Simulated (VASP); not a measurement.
OSZICAR of a VASP run on a hypothetical cubic perovskite cell of MnSnI3 (space group Pm-3m, Mn on the large A site):

**OSZICAR**
```
       N       E                     dE             d eps       ncg     rms          rms(c)
DAV:   1     0.273887658411E+03    0.27389E+03   -0.19497E+04  1520   0.121E+03
DAV:   2    -0.759513555836E+02   -0.34984E+03   -0.33171E+03  1409   0.324E+02
DAV:   3    -0.120662503145E+03   -0.44711E+02   -0.43633E+02  1592   0.116E+02
DAV:   4    -0.122508588330E+03   -0.18461E+01   -0.18413E+01  1459   0.251E+01
DAV:   5    -0.122572863928E+03   -0.64276E-01   -0.64265E-01  1847   0.506E+00    0.798E+00
DAV:   6    -0.117381807735E+03    0.51911E+01   -0.83018E+00  1491   0.220E+01    0.807E+00
DAV:   7    -0.113614104829E+03    0.37677E+01   -0.13932E+00  1345   0.784E+00    0.582E+00
DAV:   8    -0.113671129491E+03   -0.57025E-01   -0.87289E-01  1338   0.565E+00    0.252E+00
DAV:   9    -0.112683742700E+03    0.98739E+00   -0.97297E-01  1275   0.653E+00    0.234E+00
DAV:  10    -0.113253903314E+03   -0.57016E+00   -0.36328E-01  1254   0.352E+00    0.392E-01
DAV:  11    -0.113264388003E+03   -0.10485E-01   -0.99841E-02  1324   0.185E+00    0.290E-01
DAV:  12    -0.113281368021E+03   -0.16980E-01   -0.17596E-02  1282   0.808E-01    0.213E-01
DAV:  13    -0.113295937163E+03   -0.14569E-01   -0.14723E-02  1254   0.610E-01    0.925E-02
DAV:  14    -0.113297848723E+03   -0.19116E-02   -0.14909E-03  1458   0.203E-01    0.554E-02
DAV:  15    -0.113298353276E+03   -0.50455E-03   -0.41182E-04  1317   0.124E-01    0.291E-02
DAV:  16    -0.113298662193E+03   -0.30892E-03   -0.14527E-04  1398   0.657E-02    0.101E-02
DAV:  17    -0.113298691879E+03   -0.29686E-04   -0.17523E-05  1287   0.236E-02    0.551E-03
DAV:  18    -0.113298695568E+03   -0.36890E-05   -0.13745E-06  1198   0.715E-03    0.263E-03
DAV:  19    -0.113298703880E+03   -0.83119E-05   -0.15617E-06  1032   0.792E-03    0.133E-03
DAV:  20    -0.113298717726E+03   -0.13846E-04   -0.22914E-07   928   0.247E-03    0.438E-04
DAV:  21    -0.113298719208E+03   -0.14818E-05   -0.81941E-08   802   0.182E-03    0.253E-04
DAV:  22    -0.113298719801E+03   -0.59338E-06   -0.12204E-08   753   0.617E-04
   1 F= -.11329872E+03 E0= -.11329885E+03  d E =-.113299E+03  mag=     6.0022
       N       E                     dE             d eps       ncg     rms          rms(c)
DAV:   1    -0.113320107767E+03   -0.21389E-01   -0.46215E-01  1390   0.627E+00    0.126E+00
DAV:   2    -0.113298108092E+03    0.22000E-01   -0.44383E-02  1307   0.184E+00    0.844E-01
DAV:   3    -0.113301226481E+03   -0.31184E-02   -0.83258E-03  1277   0.647E-01    0.255E-01
DAV:   4    -0.113300330491E+03    0.89599E-03   -0.16791E-03  1589   0.310E-01    0.166E-01
DAV:   5    -0.113299768444E+03    0.56205E-03   -0.89317E-04  1357   0.194E-01    0.650E-02
DAV:   6    -0.113299935710E+03   -0.16727E-03   -0.17438E-04  1282   0.860E-02    0.448E-02
DAV:   7    -0.113299863204E+03    0.72506E-04   -0.29515E-05  1322   0.326E-02    0.101E-02
DAV:   8    -0.113299895421E+03   -0.32217E-04   -0.42611E-06  1097   0.131E-02    0.426E-03
DAV:   9    -0.113299897286E+03   -0.18656E-05   -0.59796E-07   945   0.516E-03    0.154E-03
DAV:  10    -0.113299902188E+03   -0.49021E-05   -0.30962E-07   833   0.356E-03    0.459E-04
DAV:  11    -0.113299902986E+03   -0.79731E-06   -0.48435E-08   753   0.159E-03
   2 F= -.11329990E+03 E0= -.11330003E+03  d E =-.118318E-02  mag=     6.0022
```

### Question
Which electronic solver shows in the log?

### Answer
It is blocked Davidson (ALGO = Normal, or the opening steps of other solvers). The INCAR had ALGO = Normal.

### Question
How was spin treated?

### Answer
Collinear spin (ISPIN = 2): the summary line carries one mag value, 6.00 μB in the cell.

### Question
Can the final energy be trusted as converged?

### Answer
Self-consistency was reached. It stopped with EDIFF = 1E-6, NELM = 100, NSW = 60 and EDIFFG = -0.02 after 2 ionic steps (r2SCAN meta-GGA, plane waves, VASP's PBE PAW potentials (set 64)). The moments were started parallel, and other spin orders were not tried in this run.

The structure comes from an entry of the Crystallography Open Database listed as MnSnI3 (Pm-3m), but it shouldn't be taken for a known compound: the A site of such tin iodides holds a large cation such as caesium or methylammonium, and the entry's Mn probably stands for one. This run relaxes it. Symmetry was kept, so distortions that lower it aren't found. The start is the result of an earlier pass.
